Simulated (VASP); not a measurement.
All values below come from PBEsol GGA, VASP's PBE PAW potentials (set 64) (plane waves; VASP).

A VASP calculation is set up with these files.

INCAR:
```
# general
SYSTEM =Ge(100) slab
PREC   =Normal
ENCUT  =400   # plane-wave cut-off (eV)
LREAL  =.FALSE.   # projection in real space or not
LASPH  =.TRUE.   # aspherical one-centre terms

# electronic loop
EDIFF  =1E-6
NELM   =100
NELMIN =4
ALGO   =Normal
LMAXMIX=4   # l cut-off of mixed one-centre charges

# smearing
ISMEAR =1
SIGMA  =0.1

# functional
GGA    =PS   # PBEsol

# output
LWAVE  =.FALSE.
LCHARG =.FALSE.
LORBIT =11   # lm-projected
LVHAR  =.TRUE.

# other
LDIPOL =.TRUE.
IDIPOL =3
DIPOL  =0.5 0.5 0.5
```

### KPOINTS
```
Automatic mesh
0
G
7 7 1
0 0 0
```

File POSCAR:
```
Ge(100) slab
1
    4.0088984919     0.0000000000     0.0000000000
    0.0000000000     4.0088984919     0.0000000000
    0.0000000000     0.0000000000    26.3692034143
Ge
8
Direct
  0.2500000000   0.5000000000   0.3101097900
  0.2500000000   0.0000000000   0.3652656464
  0.7500000000   0.0000000000   0.4190659819
  0.7500000000   0.5000000000   0.4732410103
  0.2500000000   0.5000000000   0.5267589897
  0.2500000000   0.0000000000   0.5809340181
  0.7500000000   0.0000000000   0.6347343536
  0.7500000000   0.5000000000   0.6898902100
```

POTCAR, in this order: Ge_d (PBE.64 set). Program: vasp_std. Read from the step before: WAVECAR.

Output

### OSZICAR
```
       N       E                     dE             d eps       ncg     rms          rms(c)
DAV:   1    -0.362538032222E+02   -0.36254E+02   -0.66870E-05  2879   0.780E-02    0.308E-03
DAV:   2    -0.362538032967E+02   -0.74477E-07   -0.34911E-06  1956   0.422E-02    0.185E-03
DAV:   3    -0.362538033789E+02   -0.82218E-07   -0.14338E-06  1398   0.194E-02    0.743E-04
DAV:   4    -0.362538034168E+02   -0.37853E-07   -0.54603E-07  1180   0.136E-02
   1 F= -.36253803E+02 E0= -.36253399E+02  d E =-.121307E-02
```

File OUTCAR:
```
------------------------ aborting loop because EDIFF is reached ----------------------------------------
  FORCE on cell =-STRESS in cart. coord.  units (eV):
  Direction    XX          YY          ZZ          XY          YZ          ZX
  --------------------------------------------------------------------------------------
  Total       -2.7311743     -1.1558471     -0.1158806      0.0000000      0.0000000      0.0000000
  in kB      -10.3255422     -4.3698228     -0.4381009      0.0000000      0.0000000      0.0000000
  external PRESSURE =      -5.0444886 kB  Pullay stress =       0.0000000 kB
  volume of cell :      423.79
      direct lattice vectors                 reciprocal lattice vectors
     4.008898492  0.000000000  0.000000000     0.249445079  0.000000000  0.000000000
     0.000000000  4.008898492  0.000000000     0.000000000  0.249445079  0.000000000
     0.000000000  0.000000000 26.369203414     0.000000000  0.000000000  0.037923027
 POSITION                                       TOTAL-FORCE (eV/Angst)
 -----------------------------------------------------------------------------------
      1.00222      2.00445      8.17735         0.000000     -0.000000     -0.011826
      1.00222      0.00000      9.63176        -0.000000     -0.000000     -0.022816
      3.00667      0.00000     11.05044         0.000000     -0.000000     -0.005568
      3.00667      2.00445     12.47899         0.000000     -0.000000     -0.018741
      1.00222      2.00445     13.89021        -0.000000      0.000000      0.018741
      1.00222      0.00000     15.31877        -0.000000     -0.000000      0.005568
      3.00667      0.00000     16.73744         0.000000     -0.000000      0.022816
      3.00667      2.00445     18.19186         0.000000     -0.000000      0.011826
 -----------------------------------------------------------------------------------
    total drift:                               -0.000000      0.000000      0.000000
  FREE ENERGIE OF THE ION-ELECTRON SYSTEM (eV)
  ---------------------------------------------------
  free  energy   TOTEN  =       -36.2538034168 eV

  energy  without entropy=      -36.2525903474  energy(sigma->0) =      -36.25339906

 total charge

# of ion       s       p       d       tot
------------------------------------------
    1        1.258   0.936   9.989  12.182
    2        1.144   1.239  10.018  12.400
    3        1.151   1.201  10.025  12.376
    4        1.146   1.227  10.021  12.394
    5        1.146   1.227  10.021  12.394
    6        1.151   1.201  10.025  12.376
    7        1.144   1.239  10.018  12.400
    8        1.258   0.936   9.989  12.182
--------------------------------------------------
tot          9.395   9.205  80.106  98.706
```
(Selected blocks of OUTCAR.)

OUTCAR:
```
 val. band max:       -1.0882157796   @ k =   0.2857   0.1429   0.0000

 cond. band min:      -1.0777347287   @ k =   0.0000   0.2857   0.0000


 Fermi energy:        -1.0834375679

 k-point     1 :       0.0000    0.0000    0.0000
  band No.  band energies     occupation
      1     -25.4758      2.00000
      2     -25.4662      2.00000
      3     -25.4593      2.00000
      4     -25.4338      2.00000
      5     -25.4210      2.00000
      6     -25.3799      2.00000
      7     -25.3689      2.00000
      8     -25.3665      2.00000
      9     -25.3640      2.00000
     10     -25.3578      2.00000
     11     -25.3202      2.00000
     12     -25.2842      2.00000
     13     -25.2767      2.00000
     14     -25.2560      2.00000
     15     -25.2054      2.00000
     16     -25.2046      2.00000
     17     -25.2032      2.00000
     18     -25.1969      2.00000
     19     -25.1711      2.00000
     20     -25.1698      2.00000
     21     -25.1388      2.00000
     22     -25.1383      2.00000
     23     -25.1128      2.00000
     24     -25.1124      2.00000
     25     -25.0899      2.00000
     26     -25.0898      2.00000
     27     -25.0759      2.00000
     28     -25.0759      2.00000
     29     -25.0307      2.00000
     30     -25.0305      2.00000
     31     -24.9283      2.00000
     32     -24.9278      2.00000
     33     -24.9254      2.00000
     34     -24.9253      2.00000
     35     -24.8898      2.00000
     36     -24.8898      2.00000
     37     -24.8796      2.00000
     38     -24.8795      2.00000
     39     -24.8287      2.00000
     40     -24.8285      2.00000
     41     -13.1089      2.00000
     42     -12.3372      2.00000
     43     -11.2931      2.00000
     44      -9.9402      2.00000
     45      -8.3301      2.00000
     46      -6.4363      2.00000
     47      -4.4210      2.00000
     48      -3.4075      2.00000
     49      -3.4049      2.00000
     50      -2.6402      2.00000
     51      -2.6063      2.00000
...
```

The cell is a thin slab with vacuum, built from Ge (diamond): (100) face, unreconstructed (1×1) and run without spin polarization. This cell is too small for the dimers that form on the real surface. The slab comes out metallic, so the band maximum and minimum listed are only levels next to the Fermi energy on this k-mesh, not the edges of a gap.
